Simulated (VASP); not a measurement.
Output of a VASP run:

**OSZICAR**
```
       N       E                     dE             d eps       ncg     rms          rms(c)
DAV:   1     0.200403067848E+03    0.20040E+03   -0.88107E+03  2422   0.125E+03
DAV:   2     0.154161232112E+02   -0.18499E+03   -0.17908E+03  2574   0.351E+02
DAV:   3    -0.109422591913E+02   -0.26358E+02   -0.25504E+02  2916   0.138E+02
DAV:   4    -0.120548819314E+02   -0.11126E+01   -0.11057E+01  2858   0.309E+01
DAV:   5    -0.120827622914E+02   -0.27880E-01   -0.27850E-01  3478   0.474E+00    0.542E+00
DAV:   6    -0.118332437060E+02    0.24952E+00   -0.38280E-01  3310   0.845E+00    0.350E+00
DAV:   7    -0.118100708487E+02    0.23173E-01   -0.17128E-01  2982   0.295E+00    0.127E+00
DAV:   8    -0.118098366928E+02    0.23416E-03   -0.90223E-03  3156   0.995E-01    0.624E-01
DAV:   9    -0.118100069251E+02   -0.17023E-03   -0.18111E-03  3050   0.438E-01    0.153E-01
DAV:  10    -0.118101775400E+02   -0.17061E-03   -0.35399E-04  3014   0.210E-01    0.500E-02
DAV:  11    -0.118102004416E+02   -0.22902E-04   -0.88710E-05  2906   0.672E-02    0.175E-02
DAV:  12    -0.118102141465E+02   -0.13705E-04   -0.17312E-05  2376   0.285E-02    0.812E-03
DAV:  13    -0.118102155830E+02   -0.14365E-05   -0.20984E-06  2654   0.107E-02    0.327E-03
DAV:  14    -0.118102155491E+02    0.33934E-07   -0.10919E-07  1570   0.325E-03
   1 F= -.11810216E+02 E0= -.11810216E+02  d E =-.126508E-12  mag=    -0.0000     0.0000     0.0000
```

**OUTCAR**
```
------------------------ aborting loop because EDIFF is reached ----------------------------------------
  FORCE on cell =-STRESS in cart. coord.  units (eV):
  Direction    XX          YY          ZZ          XY          YZ          ZX
  --------------------------------------------------------------------------------------
  Total        3.1315811      3.1315815      3.1153299     -0.0000005      0.0000000      0.0000000
  in kB       64.3581154     64.3581228     64.0241323     -0.0000099      0.0000000      0.0000000
  external PRESSURE =      64.2467902 kB  Pullay stress =       0.0000000 kB
  volume of cell :       77.96
      direct lattice vectors                 reciprocal lattice vectors
     3.763909000  0.000000000  0.000000000     0.265681237  0.153391166  0.000000000
    -1.881955000  3.259641000  0.000000000     0.000000000  0.306782250  0.000000000
     0.000000000  0.000000000  6.354217000     0.000000000  0.000000000  0.157375803
 POSITION                                       TOTAL-FORCE (eV/Angst)
 -----------------------------------------------------------------------------------
      0.00000      0.00000      0.00000         0.000000      0.000000      0.000000
      1.88196      1.08655      4.81078         0.000000     -0.000000     -0.876576
     -0.00000      2.17310      1.54344        -0.000000      0.000000      0.876576
 -----------------------------------------------------------------------------------
    total drift:                               -0.000000     -0.000000      0.000000
  FREE ENERGIE OF THE ION-ELECTRON SYSTEM (eV)
  ---------------------------------------------------
  free  energy   TOTEN  =       -11.8102155491 eV

  energy  without entropy=      -11.8102155491  energy(sigma->0) =      -11.81021555

 total charge

# of ion       s       p       d       tot
------------------------------------------
    1        1.051   1.081  10.119  12.251
    2        1.483   2.340   0.031   3.854
    3        1.483   2.340   0.031   3.854
--------------------------------------------------
tot          4.018   5.761  10.180  19.959

 magnetization (x)

# of ion       s       p       d       tot
------------------------------------------
    1        0.000   0.000   0.000   0.000
    2        0.000   0.000   0.000   0.000
    3        0.000   0.000   0.000   0.000
--------------------------------------------------
tot          0.000   0.000   0.000   0.000

 magnetization (y)

# of ion       s       p       d       tot
------------------------------------------
    1        0.000   0.000   0.000   0.000
    2        0.000   0.000  -0.000   0.000
    3        0.000   0.000  -0.000   0.000
--------------------------------------------------
tot          0.000   0.000  -0.000   0.000

 magnetization (z)

# of ion       s       p       d       tot
------------------------------------------
    1        0.000   0.000  -0.000   0.000
    2        0.000   0.000   0.000   0.000
    3        0.000   0.000   0.000   0.000
--------------------------------------------------
tot          0.000   0.000  -0.000   0.000

 Ion:    1  E_soc:     -0.0906861

 Ion:    2  E_soc:     -0.0439155

 Ion:    3  E_soc:     -0.0439155
```
(Selected blocks of OUTCAR.)

**POSCAR**
```
SnSe2
1
    3.7639090000     0.0000000000     0.0000000000
   -1.8819550000     3.2596410000     0.0000000000
    0.0000000000     0.0000000000     6.3542170000
Sn Se
1 2
Direct
  0.0000000000   0.0000000000   0.0000000000
  0.6666670000   0.3333330000   0.7571000000
  0.3333330000   0.6666670000   0.2429000000
```

Task: Write an INCAR and KPOINTS that could have produced this output.

Result: Several could match; the one computed here: the input of the run itself, PBE GGA with spin-orbit coupling, plane waves, VASP's PBE PAW potentials (set 64).

File KPOINTS:
```
Automatic mesh
0
Gamma
8 8 4
0 0 0
```

**INCAR**
```
# general
SYSTEM        = SnSe2
PREC          = Accurate
ENCUT         = 300
LREAL         = .FALSE.
LASPH         = .TRUE.

# electronic loop
EDIFF         = 1E-6
NELM          = 100
ALGO          = Normal
LMAXMIX       = 4

# smearing
ISMEAR        = 0
SIGMA         = 0.01

# functional
GGA           = PE
GGA_COMPAT    = .FALSE.

# spin
MAGMOM        = 9*0.0
LSORBIT       = .TRUE.
LNONCOLLINEAR = .TRUE.

# ions
ISIF          = 2

# output
LWAVE         = .FALSE.
LCHARG        = .FALSE.
LORBIT        = 11
```

POTCAR, in this order: Sn_d Se (PBE.64 set). Program: vasp_ncl.

At this cut-off the stress carries a Pulay error, which pulls relaxed volumes low.

The structure is a computed database's SnSe2 entry with its cell scaled; how it stands against other phases isn't given here. The cell was not relaxed at this level and is compressed: hence the pressure of 64 kB and the forces of 0.88 eV/Å on Se. The run is one of a series of settings (GGA_COMPAT = .FALSE., LNONCOLLINEAR = .TRUE., LSORBIT = .TRUE., MAGMOM = 0.0 0.0 0.0 0.0 0.0 0.0 0.0 0.0 0.0, program vasp_ncl against the base run), some of them coarse on purpose.
